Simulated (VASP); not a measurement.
A cell of KBr (rock salt) near equilibrium:

```xyz
2
Lattice="0.0000 3.3506 3.3506 3.3506 0.0000 3.3506 3.3506 3.3506 0.0000" Properties=species:S:1:pos:R:3 pbc="T T T"
K      0.0000     0.0000     0.0000
Br     3.3506     3.3506     3.3506
```

These are PBE GGA, VASP's PBE PAW potentials (set 64) (plane waves; VASP 6.6.1) values and carry that method's errors.

```csv
run,ΔE (meV/atom),σxx,σyy,σzz,"largest shear component, with its sign (GPa)",gap (eV)
as it is,0.0,0.05,0.05,0.05,0.00,4.31
after one change,1.0,0.04,0.05,0.05,-0.21,4.27
```
Stress is in GPa, positive when the cell is compressed; gaps are those on the k-mesh, and 0.00 means metallic.

**Question.** Name the change that produced these shifts.
A. shear strain γ_yz = +4.0 %
B. uniaxial strain of +3.0 % along x
C. isotropic strain of +1.5 %

**Answer.** A, shear strain γ_yz = +4.0 %

The compound is KBr in the rock salt structure.
